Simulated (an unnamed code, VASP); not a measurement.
# TiSeS (1T-TiSSe bilayer, AB) in two plane-wave programs, part 2 of 2

One calculation is typed for both programs; each brings its own data sets. How far apart do they land? Of the first pair: The structure shown is the start of the unnamed-code relaxation below; VASP solves that cell, so the two are compared at the walk's first step.

VASP 6.6.1 and the unnamed code.

So far: Starting point; the unnamed code: relaxation, PBE with D4; VASP: single point, PBE with D4, start cell, pair 1.

**3. VASP: single point, PBE with D4, start cell, pair 1 (continued)**

Level of this step: PBE with D4, no spin polarisation; plane waves and PAW (Se, Ti_sv, S) (VASP).

Numbers of over 12 decimals in the logs are rounded to 6 here.

Parts of OUTCAR (step 3):

```text
ion  position               nearest neighbor table
   1  0.667  0.333  0.405-   3 2.66   3 2.66   3 2.66
   2  0.000  0.000  0.530-   4 2.66   4 2.66   4 2.66
   3  0.000  0.000  0.440-   5 2.51   5 2.51   5 2.51   1 2.66   1 2.66   1 2.66
   4  0.333  0.667  0.565-   6 2.51   6 2.51   6 2.51   2 2.66   2 2.66   2 2.66
   5  0.333  0.667  0.470-   3 2.51   3 2.51   3 2.51
   6  0.667  0.333  0.595-   4 2.51   4 2.51   4 2.51

  LATTYP: Found a hexagonal cell.
 ALAT       =     3.4750000000
 C/A-ratio  =    14.4344238849

 Subroutine GETGRP returns: Found  6 space group operations
 (whereof  6 operations were pure point group operations)

The static configuration has the point symmetry C_3v.

 Found     19 irreducible k-points:

   k-points           NKPTS =     19   k-points in BZ     NKDIM =     19   number of bands    NBANDS=     30

   dimension x,y,z NGX =    24 NGY =   24 NGZ =  336
   dimension x,y,z NGXF=    48 NGYF=   48 NGZF=  672

   ENCUT  =  400.0 eV  29.40 Ry    5.42 a.u.   5.67  5.67 81.80*2*pi/ulx,y,z

   NELECT =      48.0000    total number of electrons

 k-points in reciprocal lattice and weights: Automatic mesh
   0.00000000  0.00000000  0.00000000       0.007
   0.08333333  0.00000000  0.00000000       0.042
   0.16666667 -0.00000000  0.00000000       0.042
   0.25000000  0.00000000  0.00000000       0.042
   0.33333333 -0.00000000  0.00000000       0.042
   0.41666667  0.00000000  0.00000000       0.042
   0.50000000  0.00000000  0.00000000       0.021
   0.08333333  0.08333333  0.00000000       0.042
   0.16666667  0.08333333  0.00000000       0.083
[...]
0.33333333  0.25000000  0.00000000       0.083
   0.33333333  0.33333333  0.00000000       0.014

 dipolmoment           0.000000      0.000000      0.020822 electrons x Angstroem

 average (electrostatic) potential at core
       1 -60.9831       2 -60.9872       3 -84.9491       4 -84.9421       5 -94.3018
       6 -94.2351

 E-fermi :  -3.0756

 k-point     1 :       0.0000    0.0000    0.0000
  band No.  band energies     occupation
    ...
     16      -5.0846      2.00000
     17      -5.0846      2.00000
     18      -5.0397      2.00000
     19      -5.0397      2.00000
     20      -4.1773      2.00000
     21      -2.6171      0.00021
     22      -2.6171      0.00021
     23      -2.5350      0.00004
     24      -2.5350      0.00004
     25      -2.5079      0.00002
    ...

 k-point     2 :       0.0833    0.0000    0.0000
  band No.  band energies     occupation
    ...
     19      -4.7338      2.00000
     20      -4.0637      2.00000
     21      -3.3859      1.99597
     22      -3.3070      1.98062
     23      -3.0393      0.65217
     24      -2.9789      0.25256
     25      -2.4717      0.00001
     26      -2.4267      0.00000
     27      -2.1280      0.00000
     28      -2.0789      0.00000
    ...

 k-point     3 :       0.1667   -0.0000    0.0000
  band No.  band energies     occupation
    ...
     20      -4.4919      2.00000
     21      -4.3178      2.00000
     22      -3.9706      2.00000
     23      -3.4550      1.99899
     24      -3.3874      1.99609
     25      -2.5970      0.00014
     26      -2.5408      0.00005
     27      -1.8837      0.00000
     28      -1.8281      0.00000
     29      -1.7701      0.00000
    ...

  DFT-D4 for vdW energy calculation

  Edisp (eV):   -1.56801

  Total      -5.49350    -5.49350    -9.89503     0.00000    -0.00000     0.00000
  in kB     -16.77898   -16.77898   -30.22270     0.00000    -0.00000     0.00000
  external pressure =      -21.26 kB  Pullay stress =        0.00 kB

  energy-cutoff  :      400.00
  volume of cell :      524.56
      direct lattice vectors                 reciprocal lattice vectors
     3.475000000  0.000000000  0.000000000     0.287769784  0.166143978  0.000000000
    -1.737500000  3.009438000  0.000000000     0.000000000  0.332287955  0.000000000
     0.000000000  0.000000000 50.159623000     0.000000000  0.000000000  0.019936354

 POSITION                                       TOTAL-FORCE (eV/Angst)
 -----------------------------------------------------------------------------------
      1.73750      1.00315     20.30000        -0.000000      0.000000      1.329607
      0.00000      0.00000     26.60481        -0.000000      0.000000      1.339894
      0.00000      0.00000     22.04654         0.000000      0.000000      0.338301
     -0.00000      2.00629     28.35135         0.000000      0.000000      0.335481
     -0.00000      2.00629     23.55481        -0.000000     -0.000000     -1.670446
      1.73750      1.00315     29.85962         0.000000      0.000000     -1.672837
 -----------------------------------------------------------------------------------
    total drift:                               -0.000000      0.000000      0.001484

  FREE ENERGIE OF THE ION-ELECTRON SYSTEM (eV)
  ---------------------------------------------------
  free  energy   TOTEN  =       -39.3154565548 eV

  energy  without entropy=      -39.3000845080  energy(sigma->0) =      -39.30777053

 vacuum level on the upper side and lower side of the slab         2.676         2.316

 total charge
# of ion       s       p       d       tot
------------------------------------------
    1        1.480   2.288   0.029   3.796
    2        1.483   2.281   0.030   3.794
    3        2.167   6.138   1.751  10.055
    4        2.167   6.138   1.746  10.052
    5        1.358   2.326   0.000   3.684
    6        1.357   2.324   0.000   3.681
--------------------------------------------------
tot         10.012  21.495   3.556  35.063

[... 3 further parts left out ...]
```

**4. Side by side**

Known differences besides the potentials themselves: the unnamed code cuts the interaction across the vacuum, VASP repeats the sheet with a dipole correction (LDIPOL); the data sets hold 68 valence electrons in the unnamed code (on its default PAW (the set named soft_2) files) and 48 in VASP; the cutoff is 420 eV in the unnamed code and 400 eV in VASP. Total energies have different zeros and are not compared.

Forces (eV/Å; atoms numbered as in POSCAR):

| atom | unnamed code x, y, z | VASP x, y, z |
| --- | --- | --- |
| Se1 | 0.000, 0.000, 1.346 | 0.000, 0.000, 1.330 |
| Se2 | 0.000, 0.000, 1.351 | 0.000, 0.000, 1.340 |
| Ti3 | 0.000, 0.000, 0.334 | 0.000, 0.000, 0.338 |
| Ti4 | 0.000, 0.000, 0.332 | 0.000, 0.000, 0.335 |
| S5 | 0.000, 0.000, -1.678 | 0.000, 0.000, -1.670 |
| S6 | 0.000, 0.000, -1.685 | 0.000, 0.000, -1.673 |

The forces differ by 5.9 meV/Å r.m.s., which is 0.8 % of the r.m.s. force of 0.722 eV/Å (both taken over all components). Where the cell holds vacuum, a pressure given here is an average over it and none of the material.

**5. The unnamed code: relaxation, PBE with D4**

This run makes the geometry at which the two programs are then compared.

The structure compared here is the end of the unnamed-code relaxation.

This is the run of step 2 again, met here at its other cell.

**6. VASP: single point, PBE with D4, relaxed cell, pair 2**

The same cell, functional, mesh and smearing now go to VASP, with its own data sets.

Input file INCAR:

```
SYSTEM = TiSeS
PREC = Accurate
ENCUT = 400
EDIFF = 1E-06
NELM = 120
ISMEAR = -1
SIGMA = 0.05
LREAL = .FALSE.
ALGO = Normal
GGA = PE
IVDW = 13
NBANDS = 30
LASPH = .TRUE.
LORBIT = 11
LWAVE = .FALSE.
LCHARG = .FALSE.
ISIF = 2
LDIPOL = .TRUE.
IDIPOL = 3
DIPOL = 0.5 0.5 0.501
LVHAR = .TRUE.
GGA_COMPAT = .FALSE.
NELMDL = -8
KPAR = 2
```

Input file POSCAR:

```
TiSeS
1.0
    3.4382975088      0.0000000000      0.0000000000
   -1.7191487544      2.9776529884      0.0000000000
    0.0000000000      0.0000000000     50.1596228982
Se Ti S
2 2 2
Direct
    0.6666666667      0.3333333333      0.4095432499
    0.0000000000      0.0000000000      0.5308394679
    0.0000000000      0.0000000000      0.4420523093
    0.3333333333      0.6666666667      0.5632812260
    0.3333333333      0.6666666667      0.4688797561
    0.6666666667      0.3333333333      0.5901540793
```

Input file KPOINTS:

```
Automatic mesh
0
Gamma
12 12 1
0 0 0
```

Potentials, in the order of the species: Se, Ti_sv and S (PBE family, release 64).

On the command line:

```bash
$ mpirun -np 2 vasp_std
```

Output:

```text
[banner, memory and clock lines left out]
running    2 mpi-ranks, on    1 nodes
[...]
LDA part: xc-table for (Slater+PW92), standard interpolation
 [... a notice as in an earlier step ...]

 POSCAR, INCAR and KPOINTS ok, starting setup
[...]
entering main loop
       N       E                     dE             d eps       ncg     rms          rms(c)
DAV:   1     0.409372720415E+03    0.40937E+03   -0.18709E+04  1428   0.103E+03
DAV:   2     0.185597349094E+02   -0.39081E+03   -0.38200E+03  1570   0.300E+02
DAV:   3    -0.386386272912E+02   -0.57198E+02   -0.56604E+02  1662   0.111E+02
DAV:   4    -0.443713497854E+02   -0.57327E+01   -0.57161E+01  1714   0.325E+01
[...]
DAV:  37    -0.381491978234E+02   -0.10920E-05   -0.23772E-07   570   0.236E-03    0.313E-03
DAV:  38    -0.381492027846E+02   -0.49612E-05   -0.39083E-07   618   0.390E-03    0.141E-03
DAV:  39    -0.381492032352E+02   -0.45061E-06   -0.22947E-07   570   0.233E-03
   1 F= -.39818376E+02 E0= -.39812510E+02  d E =-.117322E-01
```

Parts of OUTCAR (step 6):

```text
  Edisp (eV):   -1.66917

  Total      -0.12601    -0.12601    -0.09959     0.00000     0.00000     0.00000
  in kB      -0.39315    -0.39315    -0.31070     0.00000     0.00000     0.00000
  external pressure =       -0.37 kB  Pullay stress =        0.00 kB

 POSITION                                       TOTAL-FORCE (eV/Angst)
 -----------------------------------------------------------------------------------
      1.71915      0.99255     20.54253        -0.000000      0.000000     -0.017374
      0.00000      0.00000     26.62671        -0.000000      0.000000     -0.011872
      0.00000      0.00000     22.17318        -0.000000     -0.000000      0.002017
     -0.00000      1.98510     28.25397        -0.000000      0.000000      0.002149
     -0.00000      1.98510     23.51883         0.000000     -0.000000      0.011850
      1.71915      0.99255     29.60191         0.000000     -0.000000      0.013229
 -----------------------------------------------------------------------------------
    total drift:                               -0.000000     -0.000000      0.000564

  FREE ENERGIE OF THE ION-ELECTRON SYSTEM (eV)
  ---------------------------------------------------
  free  energy   TOTEN  =       -39.8183764414 eV

  energy  without entropy=      -39.8066442458  energy(sigma->0) =      -39.81251034

[... 1 part as in an earlier step ...]

[... 2 further parts left out ...]
[key lines of the parts left out:]
E-fermi :  -2.9490
```

**7. Comparison**

What differs besides the data sets and the points named for the pairs above, as far as they apply: the data sets hold 68 valence electrons in the unnamed code (on its default PAW (the set named soft_2) files) and 48 in VASP. Total energies have different zeros and are not compared.

The largest component of a force difference here is 21 meV/Å. Where the cell holds vacuum, a pressure given here is an average over it and none of the material.

**8. Results**

* r.m.s. force difference (single point, PBE with D4, start cell, pair 1): 0.81 % of the r.m.s. force
* r.m.s. force difference (single point, PBE with D4, relaxed cell, pair 2): 7.5 meV/Å

In words: The r.m.s. force difference is 7.5 meV/Å (single point, PBE with D4, relaxed cell, pair 2), within the 12 meV/Å picked in this series as the mark of a large difference. The data sets hold unlike numbers of valence electrons (68 in the unnamed code and 48 in VASP), so part of the differences may come from the potentials. Such differences can come from data sets, numerical settings and the points named under the comparisons, not from the functional's error against experiment.

[Lines on the potential files, build, host, timing and source positions are cut from VASP's logs without a mark.]

[Logs are printed without paths, hosts, clocks, repeated set-up lines and the standing remarks that a program may print on its own settings, such as how far it seeks lower states.]

[Hosts, paths, dates, database ids (printed as entryN), source tags and the programs' standing remarks are cut or masked in the printed files.]

[VASP runs that did not converge can be left out without a line of their own.]
